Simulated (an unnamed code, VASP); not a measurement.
**ZnS (honeycomb ZnS, 1 layer) in two plane-wave programs**

Aim: how closely do two programs agree when they are given the same cell, functional and k mesh? The structure shown is the end of the unnamed-code relaxation below.

Main program and level: unnamed code; plane waves, with VASP 6.6.1 beside it; PBE.

### 1. Set-up

The cell holds 2 atoms: 1 S and 1 Zn. Cell: a = 3.890 Å, b = 3.890 Å, c = 22.000 Å, α = 90.0°, β = 90.0°, γ = 120.0°. Vacuum lies along c.

### 2. The unnamed code: relaxation, PBE

The unnamed code runs on its default PAW (the set named soft_2) files.

This run makes the geometry at which the two programs are then compared.

File input.yaml:

```yaml
crystal:
  lattice:
    - [3.89, 0.0, 0.0]
    - [-1.945, 3.3688388207, 0.0]
    - [0.0, 0.0, 22.0]
  atoms:
    - { symbol: S, position: [0.6666666667, 0.3333333333, 0.5] }
    - { symbol: Zn, position: [0.3333333333, 0.6666666667, 0.5] }
kpoints:
  mp_grid: { grid: [12, 12, 1] }
hamiltonian:
  xc: pbe
scf:
  occupations: { method: fermi_dirac, width: 0.05 }
  convergence: { dr2_threshold: 1.0e-08 }
efield:
  axis: 3
  dipole_correction: true
  ramp_position: 0.97
  ramp_width: 0.04
relax:
  f_tol: 0.01
  cell: { fix: [c, alpha, beta] }
output:
  write_potential: true
  write_density: true
  volumetric_format: npy
```

On the command line:

```sh
$ dft run input.yaml --threads 4 --pin off --max-ram 8192MiB --backend cpu --events-out ev --progress --plain --runs-dir out
```

Numbers of over 12 decimals in the logs are rounded to 6 here.

The program printed:

```text
Warning: relax.cell: scf.convergence.dr2_threshold = 1e-8 eV is looser than the 2e-10 eV advised for a relaxation that steers and ends on the stress (1e-10 eV for each atom of the cell: 2). What an SCF threshold leaves in a stress goes as its square root, and in the free energy as the threshold itself, and one threshold admits the most on a small cell: [figures from the program's tests cut] Set scf.convergence.dr2_threshold to 2e-10 eV or tighter. The threshold is an SCF's pass mark: one that does not reach it within its budget of iterations ends unconverged, or closes short of it on a stop that the run arms, and scf.convergence.dr2_threshold's page says what that costs each kind of run
Engine: dft, aarch64-unknown-linux-gnu
Pseudopotentials: kind: paw
Pseudopotential: S, paw, valence charge 6, recommended cutoff 420 eV (normal), S.paw
Pseudopotential: Zn, paw, valence charge 12, recommended cutoff 420 eV (normal), Zn.paw
Functional definition: PBE
  parameter kappa = 0.804
  parameter beta = 0.066725
  exchange = pbe_x(kappa = kappa, mu = beta*pi^2/3)
  correlation = pbe_c(beta = beta)
Crystal: 2 atoms, lattice volume = 288.305 Å³
Basis set: ecut = 420 eV, 5713 PW (Γ), exchange–correlation on 54×54×300 points (8 copies of the dense FFT grid, shifted against one another)
Bands: 13, of which v1, the nominal top of the filled ones, is band 9 counted from 1 (8 counted from 0)
Symmetry: 6 space group operations
k-points: 19 of 144 (time reversal used)
Non-local potential: S, projectors of the file, l = 0: 2, l = 1: 2, l = 2: 2
Non-local potential: Zn, projectors of the file, l = 0: 2, l = 1: 2, l = 2: 3, l = 3: 1
PAW form: soft (Blöchl's): semilocal exchange-correlation on the pseudo side does not see the compensation charge
PAW one-centre angular grid: S, 110 points (default); XC on 64 Gauss nodes
PAW one-centre angular grid: Zn, 590 points (default); XC on 64 Gauss nodes
Initial density: superposition of atomic densities (neutral atoms: chi_scale 0, normalization atom), corrected by the library's trained network
Initial wavefunctions: pseudopotential atomic-orbital guess
Functional: x = pbe(κ = 0.804, μ = 0.219515), c = pbe(β = 0.066725)
SCF iter   1: F=—  HF=-4222.278077 eV  |F-HF|=—  |Δ(HF+E_count)|=         —  Δρ=8.18e-4  dr2=2.01e-3  ethr=1.77e-3  p=-0.000 e·Å  D=-4.18e-7 V/Å  ΔV_dip=0.00 eV  dr2_dipole=1.99e-12  V_vac-E_F(+/−)=4.81/4.81 eV  ⟨swp⟩=6.8  Hψ=1763  notcnv=0
efield: sawtooth ramp at fractional position 0.9700 (set: `efield.ramp_position`, or a place that a band, a saddle search or an elastic batch's reference lends), width 0.0400; the density the first Hamiltonian is built on has a dipole p = -0.000 e·Å; the dipole correction subtracts the counter field D = -4.18e-7 V/Å, which shifts the + side's vacuum level by +0.00 eV against the − side's; the planar-averaged density in the ramp window peaks in size at 3.3e-6 e/Å³
preconditioner: auto → none  [insulator: Δε(μ)=2.526 eV  Ē_g=11.151 eV  σ=0.050 eV  W_gap=1.00  n_scr=12 (ndim 8)  ℏωp=9.3 eV  f_vac=0.798  D(μ)=0.00/eV (n_scr^D=0)  ε∞_Penn≈1.7]
SCF iter   2: F=—  HF=-4222.280652 eV  |F-HF|=—  |Δ(HF+E_count)|=   2.58e-3  Δρ=3.65e-4  dr2=3.11e-4  ethr=1.11e-5  p=0.000 e·Å  D=3.72e-7 V/Å  ΔV_dip=-0.00 eV  dr2_dipole=8.10e-12  V_vac-E_F(+/−)=4.78/4.78 eV  ⟨swp⟩=2.0  Hψ=641  notcnv=0
SCF iter   3: F=—  HF=-4222.281299 eV  |F-HF|=—  |Δ(HF+E_count)|=   6.47e-4  Δρ=2.36e-4  dr2=1.04e-4  ethr=1.73e-6  p=0.000 e·Å  D=2.08e-6 V/Å  ΔV_dip=-0.00 eV  dr2_dipole=3.94e-11  V_vac-E_F(+/−)=4.77/4.77 eV  ⟨swp⟩=2.1  Hψ=472  notcnv=0
SCF iter   4: F=—  HF=-4222.281428 eV  |F-HF|=—  |Δ(HF+E_count)|=   1.29e-4  Δρ=5.76e-5  dr2=9.44e-6  ethr=5.78e-7  p=-0.000 e·Å  D=-8.39e-7 V/Å  ΔV_dip=0.00 eV  dr2_dipole=5.06e-12  V_vac-E_F(+/−)=4.76/4.76 eV  ⟨swp⟩=2.0  Hψ=465  notcnv=0
SCF iter   5: F=—  HF=-4222.281465 eV  |F-HF|=—  |Δ(HF+E_count)|=   3.69e-5  Δρ=2.75e-5  dr2=3.95e-6  ethr=5.24e-8  p=0.000 e·Å  D=1.25e-6 V/Å  ΔV_dip=-0.00 eV  dr2_dipole=1.24e-11  V_vac-E_F(+/−)=4.75/4.75 eV  ⟨swp⟩=2.0  Hψ=438  notcnv=0
SCF iter   6: F=—  HF=-4222.281469 eV  |F-HF|=—  |Δ(HF+E_count)|=   3.63e-6  Δρ=3.60e-6  dr2=1.99e-8  ethr=2.19e-8  p=-0.000 e·Å  D=-3.98e-7 V/Å  ΔV_dip=0.00 eV  dr2_dipole=2.14e-12  V_vac-E_F(+/−)=4.75/4.75 eV  ⟨swp⟩=2.2  Hψ=391  notcnv=0
SCF iter   7: F=-4222.281469 eV  HF=-4222.281469 eV  |F-HF|=3.59e-9  |Δ(HF+E_count)|=   5.68e-8  Δρ=6.98e-7  dr2=1.83e-9  ethr=5.56e-11  p=0.000 e·Å  D=1.25e-6 V/Å  ΔV_dip=-0.00 eV  dr2_dipole=1.45e-11  V_vac-E_F(+/−)=4.75/4.75 eV  ⟨swp⟩=8.6  Hψ=1531  notcnv=0
SCF 1 converged in 7 iterations: F = -4222.281469 eV  dr2 = 1.83e-9
  greatest PAW one-centre occupation: 0.986 electrons in one spin orbital (limit 2), on the Zn atom at site 1 (counted from 0), in its partial waves of l = 2
relax step   1: F+E_penalty+E_count = -4222.28146905 eV  Δ(F+E_penalty+E_count) = +0.000e0 eV  max|allowed force component| = 5.122e-6 eV/Å  Δτ_max = 0.0000 Å  P = -0.027 GPa  Ω = 288.305 Å³  fix = [c, alpha, beta]  reactions: c +0.000 GPa  (7 SCF iters, accepted)
Initial density: handed on by an earlier stage of this run
Initial wavefunctions: pseudopotential atomic-orbital guess (no wavefunctions were taken with the density)
iter 1 solved again at ethr=1.39e-6 eV; its pass at ethr=3.10e-3 eV (dr2=2.51e-4 eV) is discarded
SCF iter   1: F=—  HF=-4222.281465 eV  |F-HF|=—  |Δ(HF+E_count)|=         —  Δρ=6.98e-7  dr2=1.40e-9  ethr=1.39e-6  p=0.000 e·Å  D=1.25e-6 V/Å  ΔV_dip=-0.00 eV  dr2_dipole=1.47e-11  V_vac-E_F(+/−)=4.75/4.75 eV  ⟨swp⟩=3.1  Hψ=2435  notcnv=0
efield: sawtooth ramp at fractional position 0.9700 (set: `efield.ramp_position`, or a place that a band, a saddle search or an elastic batch's reference lends), width 0.0400; the density the first Hamiltonian is built on has a dipole p = 0.000 e·Å; the dipole correction subtracts the counter field D = 1.25e-6 V/Å, which shifts the + side's vacuum level by -0.00 eV against the − side's; the planar-averaged density in the ramp window peaks in size at 3.1e-6 e/Å³
eigensolver tolerance schedule: the retry pair's looser diagonalisation over-reported the residual by 179918.86 of it (diagonalisation noise at an unbounded share of the residual, at the tolerance the schedule requests for it); recorded, not acted on — ethr = c·dr2/N_el stays at c = 1.0e-1
preconditioner: auto → none  [insulator: Δε(μ)=2.540 eV  Ē_g=11.185 eV  σ=0.050 eV  W_gap=1.00  n_scr=12 (ndim 8)  ℏωp=9.3 eV  f_vac=0.796  D(μ)=0.00/eV (n_scr^D=0)  ε∞_Penn≈1.7]
SCF iter   2: F=—  HF=-4222.281469 eV  |F-HF|=—  |Δ(HF+E_count)|=   3.87e-6  Δρ=5.64e-7  dr2=6.08e-10  ethr=7.75e-12  p=-0.000 e·Å  D=-9.03e-7 V/Å  ΔV_dip=0.00 eV  dr2_dipole=1.01e-11  V_vac-E_F(+/−)=4.75/4.75 eV  ⟨swp⟩=14.1  Hψ=2252  notcnv=0
SCF iter   3: F=-4222.281469 eV  HF=-4222.281469 eV  |F-HF|=5.33e-10  |Δ(HF+E_count)|=  5.72e-10  Δρ=3.03e-7  dr2=1.69e-10  ethr=3.38e-12  p=0.000 e·Å  D=4.14e-7 V/Å  ΔV_dip=-0.00 eV  dr2_dipole=1.23e-12  V_vac-E_F(+/−)=4.75/4.75 eV  ⟨swp⟩=5.2  Hψ=1403  notcnv=0
SCF 2 converged in 3 iterations: F = -4222.281469 eV  dr2 = 1.69e-10
relax step   2: F+E_penalty+E_count = -4222.28146905 eV  Δ(F+E_penalty+E_count) = -8.176e-10 eV  max|allowed force component| = 1.511e-6 eV/Å  Δτ_max = 0.0000 Å  P = -0.027 GPa  Ω = 288.305 Å³  fix = [c, alpha, beta]  reactions: c +0.000 GPa  stress off target by 4.00e-2 GPa on what of the cell is left free  SCF on the basis re-selected at this cell (its energy is not comparable with the rows above)  (3 SCF iters)
basis re-selected at this cell: Δ(F+E_penalty+E_count) = -8.176e-10 eV, ΔP = +0.000 GPa vs the last step (what re-selecting the basis moved, of the pressure what is left beyond the Pulay correction that the steps carried, after the strain that the cell walked since its last selection, with what the two solves' SCF thresholds leave and, on support functions, any second-order correction that the steps lacked; it is no  [...]
SCF converged after 3 iterations
Free energy (F): -4222.281469 eV
Harris-Foulkes:  -4222.281469 eV  (|F-HF|=5.33e-10)
Internal energy: -4222.281469 eV  (E = F + TS)
E sigma→0 (E₀):  -4222.281469 eV
Fermi energy:    -3.199281 eV
Dipole field:    D = -0.000001 V/Å  (p = -0.000001 e·Å, saw-weighted, corrected)
Work function:   Φ+ = 4.7537 eV   Φ− = 4.7537 eV
Levels:          The Fermi level and band energies are counted from a zero that moves with the ramp; work functions are not
--- Per-component energies (eV) ---
  E_band       = -172.249100
  E_kinetic    = 237.189669
  E_local      = -8940.619362  (includes V_loc(G=0)·N_el)
  E_nonlocal   = 642.044057
  E_hartree    = 4214.433390
  E_xc         = -233.624980
  E_vxc        = -138.380810  (∫ρ·V_xc dr)
  E_paw        = -2427.935224  (= ΣΔE_a)
  E_vpaw       = -401.348856  (= ΣTr[D̂ρ^β])
  E_aug_tail   = -0.000359  (compensation charges beyond the density's cutoff)
  E_efield     = 0.000000  (sawtooth field / dipole correction)
  E_vefield    = 0.000003  (∫n·V_field dr)
  E_ewald      = 2286.231339
  E_smearing   = -0.000000  (= −TS)
  E_closure    = -0.000000  (closes the sum)
  Σ components = -4222.281469   (vs F -4222.281469, Δ=0.00e0)
--- Forces (eV/Å), atoms counted from 1 ---
  atom   1  S      0.00000000    -0.00000000     0.00000191
  atom   2  Zn    -0.00000000     0.00000000    -0.00000111
  max |Σ_I F_I| component: 7.97e-7 eV/Å
--- Stress (GPa, compression-positive) ---
       -0.040005      -0.000000       0.000000
       -0.000000      -0.040005       0.000000
        0.000000       0.000000       0.000017
  P = ⅓ Tr σ = -0.0267 GPa (-0.267 kbar)
--- Band table (eV; the first three rows and the last of 19) ---
  k-point 0: bands = [... 5 lower, -10.0129, -6.0570, -4.5042, -4.5042, -1.9646, 1.0257, 1.1278, 1.7409]
  k-point 1: bands = [... 5 lower, -10.0095, -5.9869, -4.9902, -4.6250, -1.5297, 1.1290, 1.1744, 1.8326]
  k-point 2: bands = [... 5 lower, -10.0002, -5.9364, -5.7875, -4.9331, -0.8046, 1.2573, 1.3729, 2.0803]
  k-point 18: bands = [... 5 lower, -9.7367, -8.4487, -7.4774, -4.5828, 0.3977, 1.9837, 3.1607, 4.1707]
--- Relaxed structure (1 steps of the walk, 1 accepted, 1 SCFs on fresh bases) ---
  F+E_penalty+E_count = -4222.28146905 eV   max|allowed force component| = 1.511e-6 eV/Å   (the final SCF, on the basis selected at the relaxed cell)
  cell:  # Å, volume = 288.3052 Å³
    - [3.890000, 0.0, 0.0]
    - [-1.945000, 3.368839, 0.0]
    - [0.0, 0.0, 22.0]
  atoms:
    - { symbol: S, position: [0.666667, 0.333333, 0.5] }
    - { symbol: Zn, position: [0.333333, 0.666667, 0.5] }
```

Elapsed: 3.2 s, on 4 threads of Arm Neoverse V2, shared host; peak memory 0.49 GiB.

### 3. VASP: single point, PBE

The same cell, functional, mesh and smearing now go to VASP, with its own data sets.

Lines of VASP's logs that name or quote its potential files are left out.

File INCAR:

```
SYSTEM = ZnS
PREC = Accurate
ENCUT = 500
EDIFF = 1E-06
NELM = 120
ISMEAR = -1
SIGMA = 0.05
LREAL = .FALSE.
ALGO = Normal
GGA = PE
NBANDS = 15
LORBIT = 11
LWAVE = .FALSE.
LCHARG = .FALSE.
ISIF = 2
LDIPOL = .TRUE.
IDIPOL = 3
DIPOL = 0.5 0.5 0.5
LVHAR = .TRUE.
LASPH = .TRUE.
GGA_COMPAT = .FALSE.
EFERMI = MIDGAP
NELMDL = -8
```

File POSCAR:

```
ZnS
1.0
    3.8900000000      0.0000000000      0.0000000000
   -1.9450000000      3.3688388207      0.0000000000
    0.0000000000      0.0000000000     22.0000000000
S Zn
1 1
Direct
    0.6666666667      0.3333333333      0.5000000000
    0.3333333334      0.6666666666      0.5000000000
```

File KPOINTS:

```
Automatic mesh
0
Gamma
12 12 1
0 0 0
```

PAW data sets: S and Zn (PBE family, release 64).

On the command line:

```sh
$ mpirun -np 1 vasp_std
```

The program printed:

```text
[banner, memory and clock lines left out]
running    1 mpi-ranks, on    1 nodes
 distrk:  each k-point on    1 cores,    1 groups
 distr:  one band on    1 cores,    1 groups

 POSCAR found type information on POSCAR S Zn
 POSCAR found :  2 types and       2 ions
 LDA part: xc-table for (Slater+PW92), standard interpolation
 POSCAR, INCAR and KPOINTS ok, starting setup
 FFT: planning ... GRIDC
 FFT: planning ... GRID_SOFT
 FFT: planning ... GRID
 WAVECAR not read
 entering main loop
       N       E                     dE             d eps       ncg     rms          rms(c)
DAV:   1     0.948983368126E+02    0.94898E+02   -0.62078E+03   570   0.828E+02
DAV:   2     0.573217840519E+01   -0.89166E+02   -0.84047E+02   707   0.186E+02
DAV:   3    -0.666020664247E+01   -0.12392E+02   -0.12313E+02   642   0.648E+01
DAV:   4    -0.701429495707E+01   -0.35409E+00   -0.35353E+00   766   0.126E+01
DAV:   5    -0.702166683528E+01   -0.73719E-02   -0.73716E-02   668   0.178E+00
DAV:   6    -0.702196439000E+01   -0.29755E-03   -0.29755E-03   745   0.374E-01
DAV:   7    -0.702198146933E+01   -0.17079E-04   -0.17079E-04   739   0.866E-02
DAV:   8    -0.702198260253E+01   -0.11332E-05   -0.11332E-05   796   0.219E-02    0.662E+00
DAV:   9    -0.641444419762E+01    0.60754E+00   -0.13837E+00   891   0.338E+01    0.515E+00
DAV:  10    -0.640256108284E+01    0.11883E-01   -0.78879E-01   710   0.592E+00    0.241E+00
DAV:  11    -0.639743587052E+01    0.51252E-02   -0.27262E-02   780   0.153E+00    0.488E-01
DAV:  12    -0.639744107501E+01   -0.52045E-05   -0.49722E-03   752   0.980E-01    0.134E-01
DAV:  13    -0.639756427722E+01   -0.12320E-03   -0.36619E-04   752   0.300E-01    0.673E-02
DAV:  14    -0.639757809363E+01   -0.13816E-04   -0.24594E-04   710   0.149E-01    0.229E-02
DAV:  15    -0.639762483313E+01   -0.46739E-04   -0.13272E-05   728   0.310E-02    0.221E-02
DAV:  16    -0.639785009301E+01   -0.22526E-03   -0.39857E-05   640   0.270E-02    0.253E-02
DAV:  17    -0.639788273432E+01   -0.32641E-04   -0.92806E-07   606   0.735E-03    0.184E-02
DAV:  18    -0.639806213982E+01   -0.17941E-03   -0.14703E-05   612   0.150E-02    0.755E-03
DAV:  19    -0.639807684727E+01   -0.14707E-04   -0.82644E-07   613   0.158E-02    0.278E-03
DAV:  20    -0.639812063769E+01   -0.43790E-04   -0.11586E-06   564   0.373E-03    0.309E-03
DAV:  21    -0.639812331195E+01   -0.26743E-05   -0.10881E-07   544   0.257E-03    0.128E-03
DAV:  22    -0.639812876134E+01   -0.54494E-05   -0.23103E-07   568   0.221E-03    0.466E-04
DAV:  23    -0.639812945739E+01   -0.69605E-06   -0.24449E-08   558   0.115E-03
   1 F= -.63981295E+01 E0= -.63981295E+01  d E =-.835926E-12
```

OUTCAR, selected parts (step 3):

```text
ion  position               nearest neighbor table
   1  0.667  0.333  0.500-   2 2.25   2 2.25   2 2.25
   2  0.333  0.667  0.500-   1 2.25   1 2.25   1 2.25

  LATTYP: Found a hexagonal cell.
 ALAT       =     3.8900000000
 C/A-ratio  =     5.6555269923

 Subroutine GETGRP returns: Found 12 space group operations
 (whereof 12 operations were pure point group operations)

The static configuration has the point symmetry D_3h.

 Found     19 irreducible k-points:

   k-points           NKPTS =     19   k-points in BZ     NKDIM =     19   number of bands    NBANDS=     15

   dimension x,y,z NGX =    28 NGY =   28 NGZ =  160
   dimension x,y,z NGXF=    56 NGYF=   56 NGZF=  320

   ENCUT  =  500.0 eV  36.75 Ry    6.06 a.u.   7.09  7.09 40.11*2*pi/ulx,y,z

   NELECT =      18.0000    total number of electrons

 k-points in reciprocal lattice and weights: Automatic mesh
   0.00000000  0.00000000  0.00000000       0.007
   0.08333333  0.00000000  0.00000000       0.042
   0.16666667  0.00000000  0.00000000       0.042
   0.25000000  0.00000000  0.00000000       0.042
   0.33333333  0.00000000  0.00000000       0.042
   0.41666667  0.00000000  0.00000000       0.042
   0.50000000  0.00000000  0.00000000       0.021
   0.08333333  0.08333333  0.00000000       0.042
   0.16666667  0.08333333  0.00000000       0.083
[...]
0.33333333  0.25000000  0.00000000       0.083
   0.33333333  0.33333333  0.00000000       0.014

 dipolmoment           0.000000      0.000000     -0.000000 electrons x Angstroem

 average (electrostatic) potential at core
       1 -95.0671       2 -43.1774

 E-fermi :  -3.7350

 k-point     1 :       0.0000    0.0000    0.0000
  band No.  band energies     occupation
    ...
      5     -10.6224      2.00000
      6     -10.5245      2.00000
      7      -6.5644      2.00000
      8      -5.0065      2.00000
      9      -5.0065      2.00000
     10      -2.4636      0.00000
     11       0.5315      0.00000
     12       0.6325      0.00000
     13       1.2109      0.00000
     14       1.7119      0.00000
    ...

 k-point     2 :       0.0833    0.0000    0.0000
  band No.  band energies     occupation
    ...
      5     -10.6236      2.00000
      6     -10.5211      2.00000
      7      -6.4945      2.00000
      8      -5.4929      2.00000
      9      -5.1270      2.00000
     10      -2.0279      0.00000
     11       0.6349      0.00000
     12       0.6786      0.00000
     13       1.3028      0.00000
     14       1.7657      0.00000
    ...

 k-point     3 :       0.1667    0.0000    0.0000
  band No.  band energies     occupation
    ...
      5     -10.6269      2.00000
      6     -10.5117      2.00000
      7      -6.4394      2.00000
      8      -6.2955      2.00000
      9      -5.4341      2.00000
     10      -1.3016      0.00000
     11       0.7598      0.00000
     12       0.8797      0.00000
     13       1.5538      0.00000
     14       1.9004      0.00000
    ...

  Total       -0.0044955     -0.0044955     -0.0103960      0.0000000     -0.0000000     -0.0000000
  in kB       -0.0249826     -0.0249826     -0.0577731      0.0000000     -0.0000000     -0.0000000
  external PRESSURE =      -0.0359128 kB  Pullay stress =       0.0000000 kB

  energy-cutoff  :      500.00
  volume of cell :      288.31
      direct lattice vectors                 reciprocal lattice vectors
     3.890000000  0.000000000  0.000000000     0.257069409  0.148419092  0.000000000
    -1.945000000  3.368838821  0.000000000     0.000000000  0.296838185  0.000000000
     0.000000000  0.000000000 22.000000000     0.000000000  0.000000000  0.045454545

 POSITION                                       TOTAL-FORCE (eV/Angst)
 -----------------------------------------------------------------------------------
      1.94500      1.12295     11.00000         0.000000      0.000000      0.000000
      0.00000      2.24589     11.00000        -0.000000      0.000000      0.000000
 -----------------------------------------------------------------------------------
    total drift:                               -0.000001      0.000001      0.000000

  FREE ENERGIE OF THE ION-ELECTRON SYSTEM (eV)
  ---------------------------------------------------
  free  energy   TOTEN  =        -6.3981294574 eV

  energy  without entropy=       -6.3981294574  energy(sigma->0) =       -6.39812946

 vacuum level on the upper side and lower side of the slab         1.051         1.051

 total charge
# of ion       s       p       d       tot
------------------------------------------
    1        1.306   2.444   0.000   3.750
    2        0.552   0.456   9.791  10.799
--------------------------------------------------
tot          1.858   2.900   9.791  14.550

[... 3 further parts left out ...]
```

### 4. Side by side

Known differences besides the potentials themselves: the cutoff is 420 eV in the unnamed code and 500 eV in VASP; the unnamed code's pressure holds a Pulay correction, VASP's none. Total energies have different zeros and are not compared.

Compared:

```csv
quantity,unnamed code,VASP,difference
pressure (GPa),-0.03,0.00,-0.02
gap on the k mesh (eV),2.540,2.543,-0.003
```

A gap on the mesh is an upper bound, since the band edges may lie between its points. Where the cell holds vacuum, a pressure given here is an average over it and none of the material.

### 5. Results

- difference in gap on the k mesh (single point, PBE): -0.0033 eV

The difference in gap on the k mesh is -0.0033 eV (single point, PBE), within the 0.08 eV picked in this series as the mark of a large difference. Such differences can come from data sets, numerical settings and the points named under the comparisons, not from the functional's error against experiment.

[Lines on the potential files, build, host, timing and source positions are cut from VASP's logs without a mark.]

[Logs are printed without paths, hosts, clocks, repeated set-up lines and the standing remarks that a program may print on its own settings, such as how far it seeks lower states.]

[Hosts, paths, dates, database ids (printed as entryN), source tags and the programs' standing remarks are cut or masked in the printed files.]

[VASP runs that did not converge can be left out without a line of their own.]
